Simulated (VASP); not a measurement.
Level of theory: LDA (Ceperley-Alder, Perdew-Zunger), VASP's LDA PAW potentials (set 64) (plane waves; VASP 6.6.1).

VASP ran on this input.

File POSCAR:
```
Mg2Sn
1
    0.0000000000     3.2574557599     3.2574557599
    3.2574557599     0.0000000000     3.2574557599
    3.2574557599     3.2574557599     0.0000000000
Mg Sn
2 1
Direct
  0.2500000000   0.2500000000   0.2500000000
  0.7500000000   0.7500000000   0.7500000000
  0.0000000000   0.0000000000   0.0000000000
```

INCAR:
```
# general
SYSTEM   =  Mg2Sn
PREC     =  Accurate
ENCUT    =  520   # plane-wave cut-off (eV)
LREAL    =  .FALSE.   # projection in real space or not
LASPH    =  .TRUE.

# electronic loop
EDIFF    =  1E-7   # SCF stop (eV)
NELM     =  100
ALGO     =  Normal   # blocked Davidson
LMAXMIX  =  4

# smearing
ISMEAR   =  1   # Methfessel-Paxton
SIGMA    =  0.1

# ions
ISIF     =  2

# output
LWAVE    =  .FALSE.
LCHARG   =  .FALSE.
```

File KPOINTS:
```
Automatic mesh
0
Gamma
 10 10 10
0 0 0
```

POTCAR, in this order: Mg Sn_d (LDA.64 set). Program: vasp_std.

Output of the run:

OUTCAR:
```
 ion  position               nearest neighbor table
   1  0.250  0.250  0.250-   3 2.82   3 2.82   3 2.82   3 2.82   2 3.26   2 3.26   2 3.26   2 3.26
                             2 3.26   2 3.26
   2  0.750  0.750  0.750-   3 2.82   3 2.82   3 2.82   3 2.82   1 3.26   1 3.26   1 3.26   1 3.26
                             1 3.26   1 3.26
   3  0.000  0.000  0.000-   2 2.82   2 2.82   2 2.82   1 2.82   2 2.82   1 2.82   1 2.82   1 2.82
  LATTYP: Found a face centered cubic cell.
 ALAT       =     6.5149115198
 Subroutine PRICEL returns:
 Original cell was already a primitive cell.
 Subroutine GETGRP returns: Found 48 space group operations
The static configuration has the point symmetry O_h .
The dynamic configuration has the point symmetry O_h .
 Subroutine INISYM returns: Found 48 space group operations
 Subroutine IBZKPT returns following result:
 Found     47 irreducible k-points:

 Following reciprocal coordinates:
            Coordinates               Weight
  0.000000  0.000000  0.000000      1.000000
  0.100000  0.000000  0.000000      8.000000
  0.200000  0.000000  0.000000      8.000000
  0.300000  0.000000  0.000000      8.000000
  0.400000  0.000000  0.000000      8.000000
  0.500000  0.000000  0.000000      4.000000
  0.100000  0.100000  0.000000      6.000000
  0.200000  0.100000  0.000000     24.000000
  0.300000  0.100000  0.000000     24.000000
  0.400000  0.100000  0.000000     24.000000
  0.500000  0.100000  0.000000     24.000000
 -0.400000  0.100000  0.000000     24.000000
 -0.300000  0.100000  0.000000     24.000000
 -0.200000  0.100000  0.000000     24.000000
 -0.100000  0.100000  0.000000     12.000000
  0.200000  0.200000  0.000000      6.000000
  0.300000  0.200000  0.000000     24.000000
  0.400000  0.200000  0.000000     24.000000
  0.500000  0.200000  0.000000     24.000000
 -0.400000  0.200000  0.000000     24.000000
 -0.300000  0.200000  0.000000     24.000000
 -0.200000  0.200000  0.000000     12.000000
  0.300000  0.300000  0.000000      6.000000
  0.400000  0.300000  0.000000     24.000000
  0.500000  0.300000  0.000000     24.000000
 -0.400000  0.300000  0.000000     24.000000
 -0.300000  0.300000  0.000000     12.000000
  0.400000  0.400000  0.000000      6.000000
  0.500000  0.400000  0.000000     24.000000
 -0.400000  0.400000  0.000000     12.000000
  0.500000  0.500000  0.000000      3.000000
  0.300000  0.200000  0.100000     24.000000
  0.400000  0.200000  0.100000     48.000000
  0.500000  0.200000  0.100000     48.000000
 -0.400000  0.200000  0.100000     24.000000
  0.400000  0.300000  0.100000     24.000000
  0.500000  0.300000  0.100000     48.000000
 -0.400000  0.300000  0.100000     48.000000
 -0.300000  0.300000  0.100000     48.000000
 -0.200000  0.300000  0.100000     24.000000
   k-points           NKPTS =     47   k-points in BZ     NKDIM =     47   number of bands    NBANDS=     13
   number of dos      NEDOS =    301   number of ions     NIONS =      3
   total plane-waves  NPLWV =  46656
   dimension x,y,z NGX =    36 NGY =   36 NGZ =   36
   dimension x,y,z NGXF=    72 NGYF=   72 NGZF=   72
   ions per type =               2   1
   PREC   = accura    normal or accurate (medium, high low for compatibility)
   ISTART =      0    job   : 0-new  1-cont  2-samecut
   ICHARG =      2    charge: 1-file 2-atom 10-const
   ISPIN  =      1    spin polarized calculation?
   LNONCOLLINEAR =      F non collinear calculations
   LSORBIT =      F    spin-orbit coupling
   INIWAV =      1    electr: 0-lowe 1-rand  2-diag
   ENCUT  =  520.0 eV  38.22 Ry    6.18 a.u.   8.57  8.57  8.57*2*pi/ulx,y,z
   NELM   =    100;   NELMIN=  2; NELMDL= -5     # of ELM steps
   EDIFF  = 0.1E-06   stopping-criterion for ELM
...
```

OSZICAR:
```
       N       E                     dE             d eps       ncg     rms          rms(c)
DAV:   1     0.923801192920E+02    0.92380E+02   -0.86606E+03  1222   0.150E+03
DAV:   2    -0.181831760130E+01   -0.94198E+02   -0.92293E+02  1262   0.326E+02
DAV:   3    -0.907504137072E+01   -0.72567E+01   -0.71203E+01  1517   0.865E+01
DAV:   4    -0.926267449566E+01   -0.18763E+00   -0.18759E+00  1462   0.155E+01
DAV:   5    -0.926991710442E+01   -0.72426E-02   -0.72424E-02  1702   0.281E+00    0.365E+00
DAV:   6    -0.898213597300E+01    0.28778E+00   -0.28973E-01  1437   0.236E+00    0.201E+00
DAV:   7    -0.889430006796E+01    0.87836E-01   -0.23768E-01  1432   0.330E+00    0.434E-01
DAV:   8    -0.889334167724E+01    0.95839E-03   -0.13020E-02  1472   0.149E+00    0.165E-01
DAV:   9    -0.889323807539E+01    0.10360E-03   -0.69649E-04  1547   0.403E-01    0.276E-02
DAV:  10    -0.889322579407E+01    0.12281E-04   -0.75471E-05  1455   0.576E-02    0.921E-03
DAV:  11    -0.889322631140E+01   -0.51733E-06   -0.51777E-06  1467   0.255E-02    0.430E-03
DAV:  12    -0.889322622238E+01    0.89025E-07   -0.25083E-07  1459   0.606E-03
   1 F= -.88932262E+01 E0= -.88933644E+01  d E =0.414541E-03
```

### OUTCAR
```
------------------------ aborting loop because EDIFF is reached ----------------------------------------
  FORCE on cell =-STRESS in cart. coord.  units (eV):
  Direction    XX          YY          ZZ          XY          YZ          ZX
  --------------------------------------------------------------------------------------
  Total        1.4476383      1.4476383      1.4476383     -0.0000000      0.0000000      0.0000000
  in kB       33.5509686     33.5509686     33.5509686     -0.0000000      0.0000000      0.0000000
  external PRESSURE =      33.5509686 kB  Pullay stress =       0.0000000 kB
  volume of cell :       69.13
      direct lattice vectors                 reciprocal lattice vectors
     0.000000000  3.257455760  3.257455760    -0.153494026  0.153494026  0.153494026
     3.257455760  0.000000000  3.257455760     0.153494026 -0.153494026  0.153494026
     3.257455760  3.257455760  0.000000000     0.153494026  0.153494026 -0.153494026
  FREE ENERGIE OF THE ION-ELECTRON SYSTEM (eV)
  ---------------------------------------------------
  free  energy   TOTEN  =        -8.8932262224 eV

  energy  without entropy=       -8.8936407630  energy(sigma->0) =       -8.89336440
```
(Selected blocks of OUTCAR.)

The compound is Mg2Sn in the antifluorite structure. This cell is one point of a volume scan, at 0.94 of the reference volume.
